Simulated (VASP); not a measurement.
Calculation: PBE GGA, VASP's PBE PAW potentials (set 64) (plane waves; VASP 6.6.1).

VASP ran on this input.

File POSCAR:
```
Cu(210) slab
1
    4.4476652414     0.0000000000     0.0000000000
    2.9651104963     3.3150938750     0.0000000000
    0.0000000000     0.0000000000    24.8336953304
Cu
12
Direct
  0.3480794971   0.3480794971   0.3251277277
  0.6504725936   0.6504725936   0.3523654059
  0.9521440924   0.9521440924   0.3838512758
  0.2481228542   0.2481228542   0.4186445986
  0.5487437529   0.5487437529   0.4507522271
  0.8499339013   0.8499339013   0.4835108831
  0.1500660987   0.1500660987   0.5164891169
  0.4512562471   0.4512562471   0.5492477729
  0.7518771458   0.7518771458   0.5813554014
  0.0478559076   0.0478559076   0.6161487242
  0.3495274064   0.3495274064   0.6476345941
  0.6519205029   0.6519205029   0.6748722723
```

File KPOINTS:
```
Automatic mesh
0
Gamma
8 8 1
0 0 0
```

### INCAR
```
ALGO = Normal
DIPOL = 0.5 0.5 0.5
EDIFF = 1E-6
ENCUT = 400
GGA = PE
IDIPOL = 3
ISMEAR = 1
LASPH = .TRUE.
LCHARG = .FALSE.
LDIPOL = .TRUE.
LMAXMIX = 4
LORBIT = 11
LREAL = .FALSE.
LVHAR = .TRUE.
LWAVE = .FALSE.
NELM = 100
NELMIN = 4
PREC = Normal
SIGMA = 0.1
SYSTEM = Cu(210) slab
```

POTCAR, in this order: Cu (PBE.64 set). Program: vasp_std. Read from the step before: WAVECAR.

Task: What does the run give for the energy per atom (σ→0), band gap (on the k-mesh)?

Result: 
| Property | Result |
|---|---|
| energy per atom (σ→0) | -3.484 eV/atom |
| band gap (on the k-mesh) | none (metal, semimetal or under 0.01 eV) |

OSZICAR:
```
       N       E                     dE             d eps       ncg     rms          rms(c)
DAV:   1    -0.418122427478E+02   -0.41812E+02   -0.69723E-05  4810   0.340E-01    0.229E-02
DAV:   2    -0.418122571757E+02   -0.14428E-04   -0.27079E-04  3810   0.772E-01    0.394E-02
DAV:   3    -0.418122214793E+02    0.35696E-04   -0.92112E-05  3820   0.447E-01    0.207E-03
DAV:   4    -0.418122220654E+02   -0.58610E-06   -0.54805E-06  3571   0.286E-02
   1 F= -.41812222E+02 E0= -.41813132E+02  d E =0.273065E-02
```

The cell is a thin slab with vacuum, built from Cu (fcc): (210) face.
